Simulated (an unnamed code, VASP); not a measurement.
# NbTe2 in VASP and in the unnamed code

Contents of INCAR:

```
SYSTEM = NbTe2
  PREC = Accurate
  ENCUT = 520
  EDIFF = 1E-7
  ISMEAR = 0
  SIGMA = 0.1
  LREAL = .FALSE.
  LASPH = .TRUE.
  NELM = 100
  ALGO = Fast
  ISIF = 2
  LWAVE = .FALSE.
  LCHARG = .FALSE.
  LDIPOL = .TRUE.
  IDIPOL = 3
  DIPOL = 0.5 0.5 0.500
  GGA = PE
  IVDW = 12
  IBRION = 2
  NSW = 60
  EDIFFG = -0.01
```

Contents of KPOINTS:

```
Automatic mesh
0
G
  15 15 1
  0 0 0
```

Contents of POSCAR:

```
NbTe2
1.0
    3.6660861253      0.0000000000      0.0000000000
   -1.8330430627      3.1749237170      0.0000000000
    0.0000000000      0.0000000000     32.0000000000
Nb Te
1 2
Direct
    0.0000000000      0.0000000000      0.5000000000
    0.3333333333      0.6666666667      0.5586399653
    0.6666666667      0.3333333333      0.4413600347
```

Input for the unnamed code:

```yaml
crystal:
  lattice:
    - [3.6660861253, 0.0, 0.0]
    - [-1.8330430627, 3.174923717, 0.0]
    - [0.0, 0.0, 32.0]
  atoms:
    - { symbol: Nb, position: [0.0, 0.0, 0.5] }
    - { symbol: Te, position: [0.3333333333, 0.6666666667, 0.5586399653] }
    - { symbol: Te, position: [0.6666666667, 0.3333333333, 0.4413600347] }
  periodic: [true, true, false]
basis:
  ecutwfc: 420
kpoints:
  mp_grid: { grid: [15, 15, 1] }
  band_path:
    path:
      - [0, 0, 0]
      - [0.5, 0, 0]
      - [0.333333333333, 0.333333333333, 0]
      - [0, 0, 0]
    npoints: 8
hamiltonian:
  xc: pbe
  dispersion: d3bj
scf:
  occupations: { method: gaussian, width: 0.1 }
output:
  forces: true
  stress: true
  eigenvalues: true
relax:
  adjacent_minimum: "off"
  f_tol: 0.01
  max_steps: 40
```

Change from the starting cell: biaxial strain +0.020, atoms relaxed.

Alike in both runs: task relaxation of the atoms; functional PBE; dispersion D3(BJ); k mesh 15 × 15 × 1; occupations gaussian, width 0.1 eV; no spin polarisation.

```csv
,VASP,unnamed code
version,VASP 6.6.1,unnamed code
potentials or method,"VASP PAW PBE potentials, release 64 (Nb_sv, Te)","scalar-relativistic, plane waves, PAW"
plane-wave cutoff (eV),520,420
valence electrons in the cell,25,45
```

|  | VASP | unnamed code | unnamed code less VASP |
| --- | --- | --- | --- |
| gap on the k mesh at the Fermi level, each at its own relaxed structure (eV) | none | none | - |
| energy change over the relaxation (meV/atom) | -4 | -4 | +0.2 |

A gap of «none» marks a metal or a gap that the smearing closes. The two sets of potentials don't hold the same shells in valence. The unnamed code warned: «stress_scf_threshold_loose».

The runs have no spin-orbit coupling, so splittings on Te are missing.
